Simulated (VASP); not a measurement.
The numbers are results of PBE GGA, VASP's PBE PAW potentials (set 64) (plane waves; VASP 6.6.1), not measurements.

VASP ran on this input.

### POSCAR
```
Cd
1
    3.0451314101     0.0000000000     0.0000000000
   -1.5225657051     2.6371614752     0.0000000000
    0.0000000000    -0.0000000000     5.6719779729
Cd
2
Direct
  0.6666670000   0.3333330000   0.7500000000
  0.3333330000   0.6666670000   0.2500000000
```

File KPOINTS:
```
Automatic mesh
0
Gamma
 12 12 6
```

**INCAR**
```
SYSTEM = Cd
PREC = Accurate
ENCUT = 480
EDIFF = 1E-6
NELM = 100
ALGO = Normal
LREAL = .FALSE.
LASPH = .TRUE.
ISMEAR = 1
SIGMA = 0.1
GGA = PE
LMAXMIX = 4
LWAVE = .FALSE.
LCHARG = .FALSE.
IBRION = 2
ISIF = 3
NSW = 60
EDIFFG = -0.01
```

POTCAR, in this order: Cd (PBE.64 set). Program: vasp_std.

The run wrote:

**OUTCAR**
```
 ion  position               nearest neighbor table
   1  0.667  0.333  0.750-   2 3.34   2 3.34   2 3.34   2 3.34   2 3.34   2 3.34
   2  0.333  0.667  0.250-   1 3.34   1 3.34   1 3.34   1 3.34   1 3.34   1 3.34
  LATTYP: Found a hexagonal cell.
 ALAT       =     3.0451314101
 C/A-ratio  =     1.8626381620
 Subroutine PRICEL returns:
 Original cell was already a primitive cell.
 Subroutine GETGRP returns: Found 24 space group operations
The static configuration has the point symmetry D_3d.
 The point group associated with its full space group is D_6h.
The dynamic configuration has the point symmetry D_3d.
 Subroutine INISYM returns: Found 24 space group operations
 Subroutine IBZKPT returns following result:
 Found     76 irreducible k-points:

 Following reciprocal coordinates:
            Coordinates               Weight
  0.000000  0.000000  0.000000      1.000000
  0.083333 -0.000000  0.000000      6.000000
  0.166667 -0.000000  0.000000      6.000000
  0.250000  0.000000  0.000000      6.000000
  0.333333 -0.000000  0.000000      6.000000
  0.416667  0.000000  0.000000      6.000000
  0.500000  0.000000  0.000000      3.000000
  0.083333  0.083333  0.000000      6.000000
  0.166667  0.083333  0.000000     12.000000
  0.250000  0.083333  0.000000     12.000000
  0.333333  0.083333  0.000000     12.000000
  0.416667  0.083333  0.000000     12.000000
  0.166667  0.166667  0.000000      6.000000
  0.250000  0.166667  0.000000     12.000000
  0.333333  0.166667  0.000000     12.000000
  0.416667  0.166667  0.000000      6.000000
  0.250000  0.250000  0.000000      6.000000
  0.333333  0.250000  0.000000     12.000000
  0.333333  0.333333  0.000000      2.000000
  0.000000  0.000000  0.166667      2.000000
  0.083333 -0.000000  0.166667     12.000000
  0.166667 -0.000000  0.166667     12.000000
  0.250000  0.000000  0.166667     12.000000
  0.333333 -0.000000  0.166667     12.000000
  0.416667  0.000000  0.166667     12.000000
  0.500000  0.000000  0.166667      6.000000
  0.083333  0.083333  0.166667     12.000000
  0.166667  0.083333  0.166667     24.000000
  0.250000  0.083333  0.166667     24.000000
  0.333333  0.083333  0.166667     24.000000
  0.416667  0.083333  0.166667     24.000000
  0.166667  0.166667  0.166667     12.000000
  0.250000  0.166667  0.166667     24.000000
  0.333333  0.166667  0.166667     24.000000
  0.416667  0.166667  0.166667     12.000000
  0.250000  0.250000  0.166667     12.000000
  0.333333  0.250000  0.166667     24.000000
  0.333333  0.333333  0.166667      4.000000
  0.000000  0.000000  0.333333      2.000000
  0.083333 -0.000000  0.333333     12.000000
   k-points           NKPTS =     76   k-points in BZ     NKDIM =     76   number of bands    NBANDS=     16
   number of dos      NEDOS =    301   number of ions     NIONS =      2
   total plane-waves  NPLWV =  24192
   dimension x,y,z NGX =    24 NGY =   24 NGZ =   42
   dimension x,y,z NGXF=    48 NGYF=   48 NGZF=   84
   ions per type =               2
   PREC   = accura    normal or accurate (medium, high low for compatibility)
   ISTART =      0    job   : 0-new  1-cont  2-samecut
   ICHARG =      2    charge: 1-file 2-atom 10-const
   ISPIN  =      1    spin polarized calculation?
   LNONCOLLINEAR =      F non collinear calculations
   LSORBIT =      F    spin-orbit coupling
   INIWAV =      1    electr: 0-lowe 1-rand  2-diag
   ENCUT  =  480.0 eV  35.28 Ry    5.94 a.u.   5.44  5.44 10.13*2*pi/ulx,y,z
   NELM   =    100;   NELMIN=  2; NELMDL= -5     # of ELM steps
   EDIFF  = 0.1E-05   stopping-criterion for ELM
   LREAL  =      F    real-space projection
...
```

**OSZICAR**
```
       N       E                     dE             d eps       ncg     rms          rms(c)
DAV:   1     0.158699079275E+03    0.15870E+03   -0.12767E+04  2440   0.140E+03
DAV:   2     0.173186301205E+01   -0.15697E+03   -0.15343E+03  2496   0.361E+02
DAV:   3    -0.156815984424E+01   -0.33000E+01   -0.32966E+01  3096   0.624E+01
DAV:   4    -0.157189373051E+01   -0.37339E-02   -0.37338E-02  2712   0.186E+00
DAV:   5    -0.157190473060E+01   -0.11000E-04   -0.11000E-04  3112   0.940E-02    0.394E+00
DAV:   6    -0.148665510449E+01    0.85250E-01   -0.26358E-01  2608   0.650E+00    0.322E+00
DAV:   7    -0.148373696428E+01    0.29181E-02   -0.26999E-02  2736   0.166E+00    0.160E+00
DAV:   8    -0.148438611057E+01   -0.64915E-03   -0.32048E-03  2648   0.802E-01    0.870E-02
DAV:   9    -0.148443660917E+01   -0.50499E-04   -0.27749E-05  3088   0.594E-02    0.317E-02
DAV:  10    -0.148447357813E+01   -0.36969E-04   -0.33635E-05  2704   0.666E-02    0.283E-03
DAV:  11    -0.148447348087E+01    0.97262E-07   -0.23118E-08  1800   0.164E-03
   1 F= -.14844735E+01 E0= -.14844901E+01  d E =-.148447E+01
       N       E                     dE             d eps       ncg     rms          rms(c)
DAV:   1    -0.156260950832E+01   -0.78136E-01   -0.30115E+00  2552   0.161E+01    0.134E+00
DAV:   2    -0.151555165238E+01    0.47058E-01   -0.41820E-02  2592   0.276E+00    0.721E-01
DAV:   3    -0.149562356561E+01    0.19928E-01   -0.24712E-02  2592   0.150E+00    0.269E-01
DAV:   4    -0.149471904244E+01    0.90452E-03   -0.35750E-03  2800   0.631E-01    0.136E-01
DAV:   5    -0.149470632566E+01    0.12717E-04   -0.14776E-04  2720   0.146E-01    0.404E-02
DAV:   6    -0.149469879321E+01    0.75324E-05   -0.38859E-05  2688   0.804E-02    0.624E-03
DAV:   7    -0.149469885636E+01   -0.63150E-07   -0.35217E-07  1512   0.667E-03
   2 F= -.14946989E+01 E0= -.14951052E+01  d E =-.102254E-01
       N       E                     dE             d eps       ncg     rms          rms(c)
DAV:   1    -0.155580941224E+01   -0.61111E-01   -0.25282E+00  2536   0.147E+01    0.121E+00
DAV:   2    -0.151682914610E+01    0.38980E-01   -0.33611E-02  2568   0.246E+00    0.655E-01
DAV:   3    -0.150016676717E+01    0.16662E-01   -0.21512E-02  2592   0.138E+00    0.240E-01
DAV:   4    -0.149953056602E+01    0.63620E-03   -0.28562E-03  2760   0.573E-01    0.123E-01
DAV:   5    -0.149951760924E+01    0.12957E-04   -0.12671E-04  2680   0.136E-01    0.399E-02
DAV:   6    -0.149951016903E+01    0.74402E-05   -0.34180E-05  2632   0.752E-02    0.556E-03
DAV:   7    -0.149951015428E+01    0.14748E-07   -0.23843E-07  1320   0.472E-03
   3 F= -.14995102E+01 E0= -.14994511E+01  d E =-.150367E-01
       N       E                     dE             d eps       ncg     rms          rms(c)
DAV:   1    -0.172600301017E+01   -0.22649E+00   -0.99397E+00  2576   0.290E+01    0.242E+00
DAV:   2    -0.156742575632E+01    0.15858E+00   -0.14140E-01  2576   0.475E+00    0.130E+00
DAV:   3    -0.149884446506E+01    0.68581E-01   -0.90538E-02  2560   0.271E+00    0.473E-01
DAV:   4    -0.149614979458E+01    0.26947E-02   -0.11404E-02  2712   0.112E+00    0.256E-01
DAV:   5    -0.149609461296E+01    0.55182E-04   -0.34613E-04  2696   0.216E-01    0.551E-02
DAV:   6    -0.149608374373E+01    0.10869E-04   -0.71490E-05  2632   0.108E-01    0.917E-03
DAV:   7    -0.149608353763E+01    0.20610E-06   -0.73904E-07  1608   0.784E-03
   4 F= -.14960835E+01 E0= -.14959183E+01  d E =-.116101E-01
       N       E                     dE             d eps       ncg     rms          rms(c)
DAV:   1    -0.160466785492E+01   -0.10858E+00   -0.45427E+00  2568   0.195E+01    0.159E+00
DAV:   2    -0.153210668634E+01    0.72561E-01   -0.51866E-02  2568   0.287E+00    0.880E-01
DAV:   3    -0.150071316748E+01    0.31394E-01   -0.49389E-02  2584   0.212E+00    0.280E-01
DAV:   4    -0.150073123898E+01   -0.18072E-04   -0.44611E-03  2664   0.842E-01    0.170E-01
DAV:   5    -0.150070344552E+01    0.27793E-04   -0.18773E-04  2672   0.176E-01    0.648E-02
DAV:   6    -0.150069014953E+01    0.13296E-04   -0.61488E-05  2624   0.980E-02    0.112E-02
DAV:   7    -0.150069018057E+01   -0.31035E-07   -0.10970E-06  1552   0.118E-02
   5 F= -.15006902E+01 E0= -.15005259E+01  d E =-.162167E-01
       N       E                     dE             d eps       ncg     rms          rms(c)
DAV:   1    -0.150100068529E+01   -0.31054E-03   -0.13109E-02  2568   0.105E+00    0.874E-02
DAV:   2    -0.150079148821E+01    0.20920E-03   -0.16583E-04  2576   0.173E-01    0.475E-02
DAV:   3    -0.150070022291E+01    0.91265E-04   -0.13212E-04  2592   0.108E-01    0.162E-02
DAV:   4    -0.150069816005E+01    0.20629E-05   -0.14122E-05  2712   0.436E-02    0.909E-03
DAV:   5    -0.150069814364E+01    0.16410E-07   -0.73732E-07  1368   0.109E-02
   6 F= -.15006981E+01 E0= -.15005158E+01  d E =-.162247E-01
       N       E                     dE             d eps       ncg     rms          rms(c)
DAV:   1    -0.152008953566E+01   -0.19391E-01   -0.38254E-01  2432   0.813E+00    0.104E+00
DAV:   2    -0.150244639490E+01    0.17643E-01   -0.49483E-02  2448   0.300E+00    0.307E-01
DAV:   3    -0.150128488008E+01    0.11615E-02   -0.23454E-03  2632   0.553E-01    0.257E-01
DAV:   4    -0.150098508714E+01    0.29979E-03   -0.22262E-04  2560   0.115E-01    0.215E-02
DAV:   5    -0.150098356622E+01    0.15209E-05   -0.61167E-06  2784   0.246E-02    0.131E-02
DAV:   6    -0.150098448867E+01   -0.92245E-06   -0.28107E-06  1928   0.191E-02
   7 F= -.15009845E+01 E0= -.15007930E+01  d E =-.286345E-03
       N       E                     dE             d eps       ncg     rms          rms(c)
DAV:   1    -0.150150357248E+01   -0.52001E-03   -0.10058E-02  2432   0.131E+00    0.167E-01
DAV:   2    -0.150102366448E+01    0.47991E-03   -0.13481E-03  2440   0.495E-01    0.480E-02
DAV:   3    -0.150099542849E+01    0.28236E-04   -0.62594E-05  2608   0.892E-02    0.400E-02
DAV:   4    -0.150099362549E+01    0.18030E-05   -0.60914E-06  2480   0.190E-02    0.315E-03
DAV:   5    -0.150099370776E+01   -0.82271E-07   -0.14729E-07  1248   0.406E-03
   8 F= -.15009937E+01 E0= -.15008043E+01  d E =-.295564E-03
```

OUTCAR:
```
------------------------ aborting loop because EDIFF is reached ----------------------------------------
  FORCE on cell =-STRESS in cart. coord.  units (eV):
  Direction    XX          YY          ZZ          XY          YZ          ZX
  --------------------------------------------------------------------------------------
  Total       -0.0112761     -0.0112761      0.0071594      0.0000000     -0.0000000      0.0000000
  in kB       -0.3906394     -0.3906395      0.2480237      0.0000000     -0.0000000      0.0000000
  external PRESSURE =      -0.1777518 kB  Pullay stress =       0.0000000 kB
  volume of cell :       46.25
      direct lattice vectors                 reciprocal lattice vectors
     3.004840627  0.000000000  0.000000000     0.332796352  0.192140041 -0.000000000
    -1.502420314  2.602268621 -0.000000000    -0.000000000  0.384280082 -0.000000000
     0.000000000  0.000000000  5.914548017    -0.000000000 -0.000000000  0.169074627
 POSITION                                       TOTAL-FORCE (eV/Angst)
 -----------------------------------------------------------------------------------
      1.50242      0.86742      4.43591        -0.000000      0.000000     -0.000000
     -0.00000      1.73485      1.47864         0.000000     -0.000000      0.000000
 -----------------------------------------------------------------------------------
    total drift:                               -0.000170      0.000113      0.000001
  FREE ENERGIE OF THE ION-ELECTRON SYSTEM (eV)
  ---------------------------------------------------
  free  energy   TOTEN  =        -1.5009937078 eV

  energy  without entropy=       -1.5004254261  energy(sigma->0) =       -1.50080428

 reached required accuracy - stopping structural energy minimisation
```
(Selected blocks of OUTCAR.)

File CONTCAR:
```
Cd
   1.00000000000000
     3.0048406270983263    0.0000000000007701    0.0000000000000000
    -1.5024203135978349    2.6022686209644728   -0.0000000000000000
     0.0000000000000000    0.0000000000000000    5.9145480172909481
  Cd
     2
Direct
     0.6666669999999968    0.3333330000000032    0.7500000000000000
     0.3333330000000032    0.6666669999999968    0.2500000000000000
```

The compound is Cd in the hcp structure. This run relaxes it. Symmetry was kept, so distortions that lower it aren't found. The start is the result of an earlier pass, yet c still grew from 5.67 to 5.91 Å. The axial ratio of Cd is soft and sensitive to the k-mesh and smearing. Only the 12 × 12 × 6 mesh is shown here, so the final c/a shouldn't be taken as the converged PBE value.
